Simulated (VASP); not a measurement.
OSZICAR of a VASP run on CrB (sg63):

OSZICAR:
```
...
DAV:   1    -0.368282132151E+02    0.41437E-01   -0.33609E+00  9130   0.480E+01    0.376E-01
DAV:   2    -0.368691614650E+02   -0.40948E-01   -0.40499E-01  7226   0.697E+00    0.422E-01
DAV:   3    -0.368694775829E+02   -0.31612E-03   -0.19230E-02 10056   0.196E+00    0.243E-01
DAV:   4    -0.368692199541E+02    0.25763E-03   -0.15185E-03  9322   0.662E-01    0.154E-01
DAV:   5    -0.368692737152E+02   -0.53761E-04   -0.79591E-04 10039   0.581E-01    0.272E-02
DAV:   6    -0.368693370008E+02   -0.63286E-04   -0.10486E-04  7561   0.126E-01    0.180E-02
DAV:   7    -0.368693559740E+02   -0.18973E-04   -0.76107E-06 10076   0.505E-02    0.956E-03
DAV:   8    -0.368693849462E+02   -0.28972E-04   -0.36489E-06 10482   0.392E-02    0.108E-03
DAV:   9    -0.368693896999E+02   -0.47537E-05   -0.45273E-07  7202   0.102E-02    0.715E-04
DAV:  10    -0.368693915887E+02   -0.18888E-05   -0.23835E-08  3888   0.267E-03    0.155E-04
DAV:  11    -0.368693921333E+02   -0.54459E-06   -0.63142E-09  3852   0.927E-04    0.726E-05
DAV:  12    -0.368693922951E+02   -0.16183E-06   -0.17924E-09  3861   0.593E-04    0.476E-05
DAV:  13    -0.368693923675E+02   -0.72391E-07   -0.77900E-10  3837   0.435E-04
  16 F= -.36869392E+02 E0= -.36869753E+02  d E =0.108278E-02
       N       E                     dE             d eps       ncg     rms          rms(c)
DAV:   1    -0.367877572763E+02    0.81635E-01   -0.66694E+00  9114   0.678E+01    0.779E-01
DAV:   2    -0.368689634423E+02   -0.81206E-01   -0.81929E-01  7116   0.963E+00    0.443E-01
DAV:   3    -0.368710577697E+02   -0.20943E-02   -0.33738E-02  9960   0.246E+00    0.488E-01
DAV:   4    -0.368699037298E+02    0.11540E-02   -0.74492E-03  9318   0.144E+00    0.316E-01
DAV:   5    -0.368692901794E+02    0.61355E-03   -0.10311E-03  9749   0.627E-01    0.141E-01
DAV:   6    -0.368691433631E+02    0.14682E-03   -0.54786E-04 10319   0.386E-01    0.306E-02
DAV:   7    -0.368691445057E+02   -0.11425E-05   -0.50732E-05  7346   0.881E-02    0.220E-02
DAV:   8    -0.368691435244E+02    0.98123E-06   -0.54020E-06 10121   0.497E-02    0.572E-03
DAV:   9    -0.368691436210E+02   -0.96552E-07   -0.82543E-07  7790   0.102E-02
  17 F= -.36869144E+02 E0= -.36869631E+02  d E =0.146101E-02
       N       E                     dE             d eps       ncg     rms          rms(c)
DAV:   1    -0.368317037464E+02    0.37440E-01   -0.33260E+00 14106   0.483E+01    0.411E-01
DAV:   2    -0.368700222664E+02   -0.38319E-01   -0.38584E-01 10746   0.672E+00    0.355E-01
DAV:   3    -0.368706907215E+02   -0.66846E-03   -0.17676E-02 14995   0.191E+00    0.300E-01
DAV:   4    -0.368701342652E+02    0.55646E-03   -0.26203E-03 13983   0.889E-01    0.166E-01
DAV:   5    -0.368698983352E+02    0.23593E-03   -0.72149E-04 15616   0.542E-01    0.269E-02
DAV:   6    -0.368699012165E+02   -0.28813E-05   -0.80950E-05 11146   0.104E-01    0.155E-02
DAV:   7    -0.368699001870E+02    0.10295E-05   -0.48276E-06 14338   0.367E-02    0.101E-02
DAV:   8    -0.368698999238E+02    0.26321E-06   -0.15710E-06 13695   0.243E-02    0.198E-03
DAV:   9    -0.368698999323E+02   -0.85060E-08   -0.16294E-07  6048   0.721E-03
  18 F= -.36869900E+02 E0= -.36870333E+02  d E =0.129776E-02
       N       E                     dE             d eps       ncg     rms          rms(c)
DAV:   1    -0.368036028811E+02    0.66297E-01   -0.53627E+00 13866   0.609E+01    0.618E-01
DAV:   2    -0.368697911112E+02   -0.66188E-01   -0.66687E-01 10988   0.841E+00    0.370E-01
DAV:   3    -0.368713907159E+02   -0.15996E-02   -0.24811E-02 15395   0.214E+00    0.437E-01
DAV:   4    -0.368703721163E+02    0.10186E-02   -0.57659E-03 13992   0.130E+00    0.242E-01
DAV:   5    -0.368699080760E+02    0.46404E-03   -0.11105E-03 15055   0.708E-01    0.577E-02
DAV:   6    -0.368699023970E+02    0.56790E-05   -0.20861E-04 13346   0.175E-01    0.251E-02
DAV:   7    -0.368699004781E+02    0.19188E-05   -0.15364E-05 12162   0.647E-02    0.160E-02
DAV:   8    -0.368698999129E+02    0.56520E-06   -0.37419E-06 14907   0.407E-02    0.313E-03
DAV:   9    -0.368698999340E+02   -0.21101E-07   -0.54081E-07 11110   0.965E-03
  19 F= -.36869900E+02 E0= -.36870332E+02  d E =0.129765E-02
       N       E                     dE             d eps       ncg     rms          rms(c)
DAV:   1    -0.368493304366E+02    0.20569E-01   -0.18400E+00 15304   0.347E+01    0.180E-01
DAV:   2    -0.368695743144E+02   -0.20244E-01   -0.20630E-01 12364   0.485E+00    0.117E-01
DAV:   3    -0.368702300433E+02   -0.65573E-03   -0.74913E-03 17294   0.111E+00    0.232E-01
DAV:   4    -0.368698558511E+02    0.37419E-03   -0.22706E-03 15492   0.816E-01    0.301E-02
DAV:   5    -0.368698602401E+02   -0.43890E-05   -0.13165E-04 13245   0.149E-01    0.161E-02
DAV:   6    -0.368698616338E+02   -0.13937E-05   -0.11759E-05 15347   0.422E-02    0.851E-03
DAV:   7    -0.368698699439E+02   -0.83101E-05   -0.50467E-06 17954   0.387E-02    0.154E-03
DAV:   8    -0.368698700612E+02   -0.11723E-06   -0.62434E-07 12429   0.105E-02    0.697E-04
DAV:   9    -0.368698699859E+02    0.75231E-07   -0.40309E-08  6561   0.262E-03
  20 F= -.36869870E+02 E0= -.36870300E+02  d E =0.129001E-02
       N       E                     dE             d eps       ncg     rms          rms(c)
DAV:   1    -0.368710103625E+02   -0.11403E-02   -0.65697E-01 11856   0.464E+00    0.214E-01
DAV:   2    -0.368702977043E+02    0.71266E-03   -0.80608E-03 13978   0.924E-01    0.134E-01
DAV:   3    -0.368698732581E+02    0.42445E-03   -0.19222E-03 12462   0.305E-01    0.424E-02
DAV:   4    -0.368699178338E+02   -0.44576E-04   -0.58216E-04 15568   0.404E-01    0.792E-02
DAV:   5    -0.368698701082E+02    0.47726E-04   -0.21903E-04 15508   0.258E-01    0.108E-02
DAV:   6    -0.368698698800E+02    0.22823E-06   -0.79754E-06 13001   0.343E-02    0.589E-03
DAV:   7    -0.368698698582E+02    0.21848E-07   -0.79137E-07 14002   0.834E-03
  21 F= -.36869870E+02 E0= -.36870300E+02  d E =0.129014E-02
       N       E                     dE             d eps       ncg     rms          rms(c)
DAV:   1    -0.368681214462E+02    0.17484E-02   -0.41191E-01  7068   0.378E+00    0.163E-01
DAV:   2    -0.368696933918E+02   -0.15719E-02   -0.12951E-02  9367   0.175E+00    0.415E-01
DAV:   3    -0.368686742487E+02    0.10191E-02   -0.63521E-03  9258   0.136E+00    0.106E-01
DAV:   4    -0.368690454772E+02   -0.37123E-03   -0.62953E-04  7964   0.288E-01    0.428E-02
DAV:   5    -0.368693924842E+02   -0.34701E-03   -0.18117E-04  7780   0.107E-01    0.120E-02
DAV:   6    -0.368695173092E+02   -0.12482E-03   -0.30986E-05  8019   0.508E-02    0.657E-03
DAV:   7    -0.368696422872E+02   -0.12498E-03   -0.99269E-06  7902   0.265E-02    0.234E-03
DAV:   8    -0.368696641494E+02   -0.21862E-04   -0.17734E-06  9618   0.116E-02    0.499E-04
DAV:   9    -0.368696671775E+02   -0.30281E-05   -0.65465E-08  4184   0.276E-03    0.324E-04
DAV:  10    -0.368696677833E+02   -0.60586E-06   -0.14000E-08  3861   0.122E-03    0.855E-05
DAV:  11    -0.368696676743E+02    0.10901E-06   -0.41991E-09  3855   0.707E-04    0.363E-05
DAV:  12    -0.368696676312E+02    0.43124E-07   -0.13697E-09  3846   0.352E-04
  22 F= -.36869668E+02 E0= -.36870094E+02  d E =0.127801E-02
       N       E                     dE             d eps       ncg     rms          rms(c)
DAV:   1    -0.368709101852E+02   -0.12425E-02   -0.82214E-01  7071   0.537E+00    0.270E-01
DAV:   2    -0.368740326199E+02   -0.31224E-02   -0.41758E-02  9375   0.320E+00    0.783E-01
DAV:   3    -0.368700456528E+02    0.39870E-02   -0.22195E-02  9225   0.243E+00    0.185E-01
DAV:   4    -0.368697004411E+02    0.34521E-03   -0.17469E-03  8180   0.515E-01    0.789E-02
DAV:   5    -0.368696484911E+02    0.51950E-04   -0.35085E-04  8129   0.168E-01    0.179E-02
DAV:   6    -0.368696462271E+02    0.22640E-05   -0.48044E-05  7827   0.736E-02    0.120E-02
DAV:   7    -0.368696458539E+02    0.37316E-06   -0.42729E-06  8456   0.223E-02    0.299E-03
DAV:   8    -0.368696458342E+02    0.19725E-07   -0.54449E-07  8032   0.786E-03
  23 F= -.36869646E+02 E0= -.36870060E+02  d E =0.124279E-02
       N       E                     dE             d eps       ncg     rms          rms(c)
DAV:   1    -0.368699064385E+02   -0.26058E-03   -0.41065E-01 10716   0.377E+00    0.179E-01
DAV:   2    -0.368701494612E+02   -0.24302E-03   -0.11393E-02 14144   0.148E+00    0.334E-01
DAV:   3    -0.368695436279E+02    0.60583E-03   -0.60334E-03 14055   0.133E+00    0.152E-01
DAV:   4    -0.368692621597E+02    0.28147E-03   -0.12089E-03 13875   0.491E-01    0.446E-02
DAV:   5    -0.368692435753E+02    0.18584E-04   -0.20674E-04 11806   0.133E-01    0.102E-02
DAV:   6    -0.368692422087E+02    0.13666E-05   -0.24184E-05 11710   0.539E-02    0.710E-03
DAV:   7    -0.368692417616E+02    0.44701E-06   -0.24276E-06 11842   0.162E-02    0.150E-03
DAV:   8    -0.368692417519E+02    0.97743E-08   -0.22167E-07  9129   0.516E-03
  24 F= -.36869242E+02 E0= -.36869667E+02  d E =0.127701E-02
       N       E                     dE             d eps       ncg     rms          rms(c)
DAV:   1    -0.368709804786E+02   -0.17387E-02   -0.66870E-01 10716   0.469E+00    0.240E-01
DAV:   2    -0.368697800717E+02    0.12004E-02   -0.93326E-03 11991   0.917E-01    0.135E-01
DAV:   3    -0.368692315521E+02    0.54852E-03   -0.23937E-03 11132   0.287E-01    0.204E-02
DAV:   4    -0.368692425227E+02   -0.10971E-04   -0.24466E-04 12076   0.160E-01    0.151E-02
DAV:   5    -0.368692436203E+02   -0.10975E-05   -0.22596E-05 14358   0.789E-02    0.176E-02
DAV:   6    -0.368692417699E+02    0.18504E-05   -0.90154E-06 14296   0.498E-02    0.374E-03
DAV:   7    -0.368692417533E+02    0.16665E-07   -0.36596E-07  9379   0.914E-03
  25 F= -.36869242E+02 E0= -.36869667E+02  d E =0.127705E-02
```

Which electronic solver shows in the log?

It is blocked Davidson (ALGO = Normal, or the opening steps of other solvers). The INCAR had ALGO = Normal.

How was spin treated?

Without spin polarisation: there is no mag entry.

Can the final energy be trusted as converged?

The calculation finished and met its thresholds, but this is a finite-difference elastic run (IBRION = 6), not a relaxation. The steps after the first are cells with displaced atoms or strained axes, so the last energy is converged for a cell with one atom displaced and isn't the energy of the relaxed crystal. It stopped with EDIFF = 1E-7, NELM = 100 (PBEsol GGA, plane waves, VASP's PBE PAW potentials (set 64)).

The compound is CrB in the sg63 structure. It was relaxed first, which changed the volume by -5 %. The run is not spin-polarised, so no magnetic state was tried.
